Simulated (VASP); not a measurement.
## NiPt: structure and properties in VASP

Aim: relax NiPt, then compute properties on the relaxed cell. The steps: magnetic order: ferromagnetic, magnetic order: antiferromagnetic, q = (0, 0, 1/2), magnetic order: antiferromagnetic, q = (1/2, 1/2, 1/2), magnetic order: antiferromagnetic, q = (1/2, 1/2, 0), the orders side by side, relaxing cell and atoms (LDA), second relaxation, density, ELF and potential (LDA), bands along the symmetry lines (LDA), total and projected DOS (LDA), band structure (LDA + SOC), independent-particle dielectric function (LDA) and band structure (LDA), changed input. The start is a computed cell from the Materials Project.

Program: VASP 6.6.1. Level of theory: LDA, spin-polarised from a ferromagnetic start (one magnetic atom a cell); plane waves and PAW (Ni, Pt), in the first sound run; inputs show where later runs differ. Results are calculated unless marked as measured.

## (1) Set-up

Symmetry: P4/mmm, No. 123, tetragonal system. The conventional cell has a = 2.710 Å, b = 2.710 Å, c = 3.578 Å, α = 90.00°, β = 90.00°, γ = 90.00°. Nearest to Ni lie 8 Pt at 2.62 Å and 4 Ni at 2.71 Å. Nearest to Pt lie 8 Ni at 2.62 Å and 4 Pt at 2.71 Å. Farther neighbours are not listed.

Structure file:

```cif
data_structure
_symmetry_space_group_name_H-M 'P4/mmm'
_symmetry_Int_Tables_number 123
_cell_length_a 2.7099
_cell_length_b 2.7099
_cell_length_c 3.5783
_cell_angle_alpha 90.000
_cell_angle_beta 90.000
_cell_angle_gamma 90.000
_cell_volume 26.28
loop_
_atom_site_label
_atom_site_type_symbol
_atom_site_symmetry_multiplicity
_atom_site_Wyckoff_symbol
_atom_site_fract_x
_atom_site_fract_y
_atom_site_fract_z
_atom_site_occupancy
Ni1 Ni 1 d 0.50000 0.50000 0.50000 1
Pt1 Pt 1 a 0.00000 0.00000 0.00000 1
```

## (2) Magnetic order: ferromagnetic

The properties of a magnet depend on its order, so a few collinear patterns are compared first on the cell as listed, beginning with all moments parallel. LDA, the lowest rung, knows the local density alone.

Contents of INCAR:

```
SYSTEM = NiPt
PREC = Accurate
ENCUT = 400
EDIFF = 1E-06
NELM = 100
ISMEAR = 1
SIGMA = 0.2
LREAL = .FALSE.
ALGO = Normal
GGA = CA
NBANDS = 18
ISPIN = 2
MAGMOM = 1 0
LASPH = .TRUE.
LMAXMIX = 4
LORBIT = 11
LWAVE = .FALSE.
LCHARG = .FALSE.
KPAR = 4
ISIF = 2
```

Contents of POSCAR:

```
NiPt
1.0
    2.7099397941      0.0000000000      0.0000000000
    0.0000000000      2.7099397941      0.0000000000
    0.0000000000      0.0000000000      3.5783200000
Ni Pt
1 1
Direct
    0.5000000000      0.5000000000      0.5000000000
    0.0000000000      0.0000000000      0.0000000000
```

Contents of KPOINTS:

```
Automatic mesh
0
Gamma
8 8 6
0 0 0
```

Potentials, in the order of the species: Ni and Pt (LDA family, release 64).

Started as:

```bash
mpirun -np 4 vasp_std
```

What it wrote:

```text
[banner, memory and clock lines left out]
running    4 mpi-ranks, on    1 nodes
 distrk:  each k-point on    1 cores,    4 groups
 distr:  one band on    1 cores,    1 groups

 POSCAR found type information on POSCAR NiPt
 POSCAR found :  2 types and       2 ions
 LDA part: xc-table for (Slater(with rela. corr.)+CA(PZ))
 , standard interpolation
 POSCAR, INCAR and KPOINTS ok, starting setup
 FFT: planning ... GRIDC
 FFT: planning ... GRID_SOFT
 FFT: planning ... GRID
 WAVECAR not read
 entering main loop
       N       E                     dE             d eps       ncg     rms          rms(c)
DAV:   1     0.845970578845E+02    0.84597E+02   -0.78526E+03  4592   0.106E+03
DAV:   2    -0.123574727473E+02   -0.96955E+02   -0.89689E+02  4412   0.226E+02
DAV:   3    -0.156493427710E+02   -0.32919E+01   -0.32137E+01  4884   0.487E+01
DAV:   4    -0.156888475426E+02   -0.39505E-01   -0.39468E-01  4902   0.466E+00
DAV:   5    -0.156898398279E+02   -0.99229E-03   -0.99222E-03  4804   0.816E-01    0.166E+01
DAV:   6    -0.171520971385E+02   -0.14623E+01   -0.12836E+01  4666   0.860E+01    0.196E+01
DAV:   7    -0.142640667884E+02    0.28880E+01   -0.64823E+00  5380   0.763E+01    0.634E+00
DAV:   8    -0.141964446860E+02    0.67622E-01   -0.27392E-01  5702   0.677E+00    0.229E+00
DAV:   9    -0.141833670024E+02    0.13078E-01   -0.15010E-02  6384   0.198E+00    0.775E-01
DAV:  10    -0.141819098393E+02    0.14572E-02   -0.12783E-03  5522   0.589E-01    0.281E-01
DAV:  11    -0.141817262011E+02    0.18364E-03   -0.21274E-04  5566   0.171E-01    0.143E-01
DAV:  12    -0.141816850879E+02    0.41113E-04   -0.15256E-04  5782   0.278E-01    0.715E-02
DAV:  13    -0.141816745113E+02    0.10577E-04   -0.99475E-06  6124   0.582E-02    0.228E-02
DAV:  14    -0.141816740108E+02    0.50054E-06   -0.15082E-06  3068   0.300E-02
   1 F= -.14181674E+02 E0= -.14180008E+02  d E =-.499904E-02  mag=     0.9185
```

Run time: 9.6 s. Hardware: 4 MPI ranks of AMD EPYC 7R43, shared host; peak memory 0.43 GiB.

The logs omit lines about the potential files and the build; timing stands in the text.

OUTCAR, selected parts (step 2):

```text
ion  position               nearest neighbor table
   1  0.500  0.500  0.500-   2 2.62   2 2.62   2 2.62   2 2.62   2 2.62   2 2.62   2 2.62   2 2.62

  LATTYP: Found a simple tetragonal cell.
 ALAT       =     2.7099397941
 C/A-ratio  =     1.3204426193

 Subroutine GETGRP returns: Found 16 space group operations
 (whereof 16 operations were pure point group operations)

The static configuration has the point symmetry D_4h.

 Found     60 irreducible k-points:

   k-points           NKPTS =     60   k-points in BZ     NKDIM =     60   number of bands    NBANDS=     18

   dimension x,y,z NGX =    18 NGY =   18 NGZ =   24
   dimension x,y,z NGXF=    36 NGYF=   36 NGZF=   48

   ENCUT  =  400.0 eV  29.40 Ry    5.42 a.u.   4.42  4.42  5.84*2*pi/ulx,y,z

   NELECT =      20.0000    total number of electrons

 k-points in reciprocal lattice and weights: Automatic mesh
   0.00000000  0.00000000  0.00000000       0.003
   0.12500000  0.00000000  0.00000000       0.010
   0.25000000  0.00000000  0.00000000       0.010
   0.37500000  0.00000000  0.00000000       0.010
   0.50000000  0.00000000  0.00000000       0.005
   0.12500000  0.12500000  0.00000000       0.010
   0.25000000  0.12500000  0.00000000       0.021
   0.37500000  0.12500000  0.00000000       0.021
   0.50000000  0.12500000  0.00000000       0.010
[...]
0.50000000  0.37500000  0.50000000       0.010
   0.50000000  0.50000000  0.50000000       0.003

 average (electrostatic) potential at core
       1 -80.9701       2 -64.0840

 E-fermi :  10.0017

 spin component 1
 k-point     1 :       0.0000    0.0000    0.0000
  band No.  band energies     occupation
    ...
      5       6.9943      1.00000
      6       7.8872      1.00000
      7       8.4328      1.00000
      8       8.9831      1.00000
      9       9.8987      0.87830
     10      10.0204      0.42122
     11      10.0204      0.42122
     12      13.0743     -0.00000
     13      20.9132      0.00000
     14      21.7029      0.00000
    ...

 k-point     2 :       0.1250    0.0000    0.0000
  band No.  band energies     occupation
    ...
      7       8.3293      1.00000
      8       8.9664      1.00000
      9       9.1341      1.00000
     10       9.5588      1.00377
     11       9.9117      0.84148
     12      14.4029      0.00000
     13      19.3483      0.00000
     14      21.2548      0.00000
     15      22.4531      0.00000
     16      28.4603      0.00000
    ...

 k-point     3 :       0.2500    0.0000    0.0000
  band No.  band energies     occupation
    ...
      7       8.0414      1.00000
      8       8.0794      1.00000
      9       8.8937      1.00000
     10       9.1076      1.00000
     11       9.5975      1.00746
     12      16.2185      0.00000
     13      16.8224      0.00000
     14      21.0589      0.00000
     15      24.3824      0.00000
     16      26.4527      0.00000
    ...

 k-point     4 :       0.3750    0.0000    0.0000
  band No.  band energies     occupation
    ...
      7       7.7554      1.00000
      8       7.9408      1.00000
      9       8.4385      1.00000
     10       9.1183      1.00000
     11       9.7528      1.03540
     12      13.5847     -0.00000
     13      19.4931      0.00000
     14      20.9854      0.00000
     15      24.7662      0.00000
     16      26.0414      0.00000
    ...

 k-point     5 :       0.5000    0.0000    0.0000
  band No.  band energies     occupation
    ...
      6       7.4788      1.00000
      7       7.5600      1.00000
      8       8.3017      1.00000
      9       8.4522      1.00000
     10       8.6139      1.00000
     11      10.3857     -0.01027
     12      12.3596     -0.00000
     13      21.0495      0.00000
     14      21.4335      0.00000
     15      23.9946      0.00000
    ...

 k-point     6 :       0.1250    0.1250    0.0000
  band No.  band energies     occupation
    ...
      6       8.0681      1.00000
      7       8.1389      1.00000
      8       8.4786      1.00000
      9       8.9830      1.00000
     10       9.2579      1.00000
     11      10.0034      0.49291
     12      15.3274      0.00000
     13      19.6582      0.00000
     14      20.1665      0.00000
     15      21.7326      0.00000
    ...

  Total       -1.9589100     -1.9589100     -1.9896499      0.0000000      0.0000000      0.0000000
  in kB     -119.4336235   -119.4336235   -121.3078136      0.0000000      0.0000000      0.0000000
  external PRESSURE =    -120.0583535 kB  Pullay stress =       0.0000000 kB

  energy-cutoff  :      400.00
  volume of cell :       26.28
      direct lattice vectors                 reciprocal lattice vectors
     2.709939794  0.000000000  0.000000000     0.369011888  0.000000000  0.000000000
     0.000000000  2.709939794  0.000000000     0.000000000  0.369011888  0.000000000
     0.000000000  0.000000000  3.578320000     0.000000000  0.000000000  0.279460753

 POSITION                                       TOTAL-FORCE (eV/Angst)
 -----------------------------------------------------------------------------------
      1.35497      1.35497      1.78916         0.000000      0.000000      0.000000
      0.00000      0.00000      0.00000         0.000000      0.000000      0.000000
 -----------------------------------------------------------------------------------
    total drift:                                0.000000     -0.000000     -0.000000

  FREE ENERGIE OF THE ION-ELECTRON SYSTEM (eV)
  ---------------------------------------------------
  free  energy   TOTEN  =       -14.1816740108 eV

  energy  without entropy=      -14.1766749704  energy(sigma->0) =      -14.18000766

 total charge
# of ion       s       p       d       tot
------------------------------------------
    1        0.441   0.466   8.324   9.231
    2        0.699   0.636   8.041   9.377
--------------------------------------------------
tot          1.140   1.102  16.365  18.608

 magnetization (x)
# of ion       s       p       d       tot
------------------------------------------
    1       -0.001  -0.004   0.628   0.623
    2       -0.003  -0.012   0.308   0.293
--------------------------------------------------
tot         -0.003  -0.016   0.935   0.917

[... 6 further parts left out ...]
```

The k-mesh is coarse for a metal. At this level the cell is under a tension of 12.0 GPa, so at these settings it is away from equilibrium.

This step gave:

- SCF cycles: 14
- electrons: 20
- bands: 18
- irreducible k-points: 60
- symmetry operations: 16
- free energy (TOTEN): -14.18 eV
- energy at zero smearing: -14.18 eV
- Fermi energy: 10.00 eV
- pressure: -12.01 GPa
- moment of the cell, from the last line of the log: 0.9185 μB
- metallic: yes

Spin moment in the PAW sphere by atom:

| atom | spin moment in the PAW sphere (μB) |
| --- | --- |
| Ni1 | 0.623 |
| Pt2 | 0.293 |

The run ends ferromagnetic with a largest moment of 0.62 μB, and the mesh shows no gap.

## (3) Magnetic order: antiferromagnetic, q = (0, 0, 1/2)

This step: LDA, spin-polarised from an antiferromagnetic start; plane waves and PAW (Ni, Pt) (VASP 6.6.1).

System of this step: NiPt. The structure is tetragonal, space group P4/mmm (No. 123). Conventional cell: a = 2.710 Å, b = 2.710 Å, c = 3.578 Å, α = 90.00°, β = 90.00°, γ = 90.00°. Nearest to Ni lie 8 Pt at 2.62 Å and 4 Ni at 2.71 Å. Nearest to Pt lie 8 Ni at 2.62 Å and 4 Pt at 2.71 Å. Farther neighbours are not listed.

Next, a pattern with opposite moments, which needs a doubled cell; q is given in the reciprocal vectors of the primitive cell.

Changes to INCAR since step 2:

```diff
@@ -10,5 +10,5 @@
 GGA = CA
-NBANDS = 18
+NBANDS = 28
 ISPIN = 2
-MAGMOM = 1 0
+MAGMOM = 1 -1 0 0
 LASPH = .TRUE.
```

Contents of POSCAR:

```
NiPt
1.0
    2.7099397941      0.0000000000      0.0000000000
    0.0000000000      2.7099397941      0.0000000000
    0.0000000000      0.0000000000      7.1566400000
Ni Pt
2 2
Direct
    0.5000000000      0.5000000000      0.2500000000
    0.5000000000      0.5000000000      0.7500000000
    0.0000000000      0.0000000000      0.0000000000
    0.0000000000      0.0000000000      0.5000000000
```

Contents of KPOINTS:

```
Automatic mesh
0
Gamma
8 8 3
0 0 0
```

Started as:

```bash
mpirun -np 4 vasp_std
```

What it wrote:

```text
[banner, memory and clock lines left out]
running    4 mpi-ranks, on    1 nodes
 distrk:  each k-point on    1 cores,    4 groups
 distr:  one band on    1 cores,    1 groups

 POSCAR found type information on POSCAR NiPt
 POSCAR found :  2 types and       4 ions
 LDA part: xc-table for (Slater(with rela. corr.)+CA(PZ))
 , standard interpolation
 POSCAR, INCAR and KPOINTS ok, starting setup
 FFT: planning ... GRIDC
 FFT: planning ... GRID_SOFT
 FFT: planning ... GRID
 WAVECAR not read
 entering main loop
       N       E                     dE             d eps       ncg     rms          rms(c)
DAV:   1     0.259953158533E+03    0.25995E+03   -0.15854E+04  3432   0.145E+03
DAV:   2    -0.131499087624E+02   -0.27310E+03   -0.25674E+03  3492   0.327E+02
DAV:   3    -0.309559520250E+02   -0.17806E+02   -0.17088E+02  3752   0.978E+01
DAV:   4    -0.313032310055E+02   -0.34728E+00   -0.34598E+00  3732   0.131E+01
DAV:   5    -0.313137892707E+02   -0.10558E-01   -0.10557E-01  3972   0.234E+00    0.231E+01
DAV:   6    -0.336845946290E+02   -0.23708E+01   -0.33190E+01  3772   0.107E+02    0.262E+01
DAV:   7    -0.286610115832E+02    0.50236E+01   -0.19045E+01  4176   0.110E+02    0.106E+01
DAV:   8    -0.283447895162E+02    0.31622E+00   -0.19924E+00  4692   0.174E+01    0.265E+00
DAV:   9    -0.283437465511E+02    0.10430E-02   -0.11013E-01  4564   0.342E+00    0.108E+00
DAV:  10    -0.283465628922E+02   -0.28163E-02   -0.24812E-02  4736   0.256E+00    0.846E-01
DAV:  11    -0.283467809596E+02   -0.21807E-03   -0.14817E-02  5104   0.143E+00    0.341E-01
DAV:  12    -0.283479195976E+02   -0.11386E-02   -0.51453E-03  5200   0.806E-01    0.267E-01
DAV:  13    -0.283484880306E+02   -0.56843E-03   -0.44990E-03  5132   0.814E-01    0.133E-01
DAV:  14    -0.283487448108E+02   -0.25678E-03   -0.17615E-03  5240   0.472E-01    0.129E-01
DAV:  15    -0.283488721521E+02   -0.12734E-03   -0.14493E-03  5104   0.448E-01    0.779E-02
DAV:  16    -0.283489274825E+02   -0.55330E-04   -0.13248E-03  5148   0.432E-01    0.222E-02
DAV:  17    -0.283489388316E+02   -0.11349E-04   -0.25780E-04  5184   0.168E-01    0.606E-03
DAV:  18    -0.283489396422E+02   -0.81060E-06   -0.75661E-06  3676   0.260E-02
   1 F= -.28348940E+02 E0= -.28349006E+02  d E =0.200131E-03  mag=    -0.0000
```

Elapsed: 21 s, on 4 MPI ranks; peak memory 0.53 GiB; 82 s of CPU time.

From OUTCAR (step 3):

```text
  LATTYP: Found a simple tetragonal cell.
 ALAT       =     2.7099397941
 C/A-ratio  =     2.6408852387

The static configuration has the point symmetry D_4h.

 Found     30 irreducible k-points:

   k-points           NKPTS =     30   k-points in BZ     NKDIM =     30   number of bands    NBANDS=     28

   dimension x,y,z NGX =    18 NGY =   18 NGZ =   48
   dimension x,y,z NGXF=    36 NGYF=   36 NGZF=   96

   ENCUT  =  400.0 eV  29.40 Ry    5.42 a.u.   4.42  4.42 11.67*2*pi/ulx,y,z

   NELECT =      40.0000    total number of electrons

 E-fermi :   9.9818

 spin component 1
 k-point     1 :       0.0000    0.0000    0.0000
  band No.  band energies     occupation
    ...
     16       8.6898      1.00000
     17       8.6898      1.00000
     18       9.2554      1.00000
     19       9.2669      1.00000
     20       9.4394      1.00043
     21      10.0798      0.13544
     22      10.2813     -0.02776
     23      10.2813     -0.02776
     24      13.1040     -0.00000
     25      20.9958      0.00000
    ...

 k-point     2 :       0.1250    0.0000    0.0000
  band No.  band energies     occupation
    ...
     18       9.2398      1.00000
     19       9.3951      1.00013
     20       9.4667      1.00082
     21       9.6277      1.01560
     22       9.7633      1.03226
     23      10.1697     -0.01762
     24      14.4660      0.00000
     25      19.4089      0.00000
     26      21.3304      0.00000
     27      22.5013      0.00000
    ...

 k-point     3 :       0.2500    0.0000    0.0000
  band No.  band energies     occupation
    ...
     19       9.7065      1.03259
     20       9.8282      0.98146
     21       9.8383      0.96586
     22       9.8474      0.94982
     23       9.9341      0.69556
     24      16.2899      0.00000
     25      16.9024      0.00000
     26      20.3101      0.00000
     27      20.7102      0.00000
     28      21.1356      0.00000

 k-point     4 :       0.3750    0.0000    0.0000
  band No.  band energies     occupation
    ...
     15       8.2013      1.00000
     16       8.6489      1.00000
     17       8.7897      1.00000
     18       9.3574      1.00005
     19       9.9394      0.67500
     20      10.0265      0.31598
     21      10.1442      0.00694
     22      10.1976     -0.03149
     23      10.2318     -0.03536
     24      13.6611     -0.00000
    ...

  Total       -4.1756088     -4.1756088     -4.8437138      0.0000000     -0.0000000      0.0000000
  in kB     -127.2922399   -127.2922399   -147.6592314      0.0000000     -0.0000000      0.0000000
  external PRESSURE =    -134.0812371 kB  Pullay stress =       0.0000000 kB

  energy-cutoff  :      400.00
  volume of cell :       52.56
      direct lattice vectors                 reciprocal lattice vectors
     2.709939794  0.000000000  0.000000000     0.369011888  0.000000000  0.000000000
     0.000000000  2.709939794  0.000000000     0.000000000  0.369011888  0.000000000
     0.000000000  0.000000000  7.156640000     0.000000000  0.000000000  0.139730376

 POSITION                                       TOTAL-FORCE (eV/Angst)
 -----------------------------------------------------------------------------------
      1.35497      1.35497      1.78916         0.000000     -0.000000     -0.000000
      1.35497      1.35497      5.36748         0.000000     -0.000000      0.000000
      0.00000      0.00000      0.00000        -0.000000      0.000000      0.000000
      0.00000      0.00000      3.57832        -0.000000      0.000000      0.000000
 -----------------------------------------------------------------------------------
    total drift:                                0.000000      0.000000      0.000000

  FREE ENERGIE OF THE ION-ELECTRON SYSTEM (eV)
  ---------------------------------------------------
  free  energy   TOTEN  =       -28.3489396422 eV

  energy  without entropy=      -28.3491397728  energy(sigma->0) =      -28.34900635

 total charge
# of ion       s       p       d       tot
------------------------------------------
    1        0.439   0.463   8.341   9.242
    2        0.439   0.463   8.341   9.242
    3        0.700   0.637   8.027   9.364
    4        0.700   0.637   8.027   9.364
--------------------------------------------------
tot          2.278   2.200  32.735  37.213

 magnetization (x)
# of ion       s       p       d       tot
------------------------------------------
    1        0.000  -0.000   0.001   0.001
    2       -0.000   0.000  -0.001  -0.001
    3        0.000   0.000   0.000   0.000
    4        0.000   0.000   0.000   0.000
--------------------------------------------------
tot          0.000   0.000   0.000   0.000

[... 1 part as in an earlier step ...]

[... 6 further parts left out ...]
```

At this level the cell is under a tension of 13.4 GPa, so at these settings it is away from equilibrium.

Numbers from this step:

| Property | Result |
| --- | --- |
| SCF cycles | 18 |
| electrons | 40 |
| bands | 28 |
| irreducible k-points | 30 |
| free energy (TOTEN) | -28.35 eV |
| energy at zero smearing | -28.35 eV |
| Fermi energy | 9.982 eV |
| pressure | -13.41 GPa |

Spin moment in the PAW sphere by atom:

| atom | spin moment in the PAW sphere (μB) |
| --- | --- |
| Ni1 | 0.0010 |
| Ni2 | -0.0010 |
| Pt3 | 0.0000 |
| Pt4 | 0.0000 |

The energy lies +2.8 meV an atom from the first pattern. The moments fall under 0.1 μB, and the mesh shows no gap.

(Part 1 of 6 ends here.)

[Lines on the potential files, build, host, timing and source positions are cut from VASP's logs without a mark.]

[Logs are printed without paths, hosts, clocks, repeated set-up lines and the standing remarks that a program may print on its own settings, such as how far it seeks lower states.]

[Hosts, paths, dates, database ids (printed as entryN), source tags and the programs' standing remarks are cut or masked in the printed files.]

[A measured line is paired with the nearest computed mode of its activity, which favours agreement.]

[In band tables of VASP the shares of atoms and orbitals are scaled to a sum of 1 inside the atoms' spheres.]
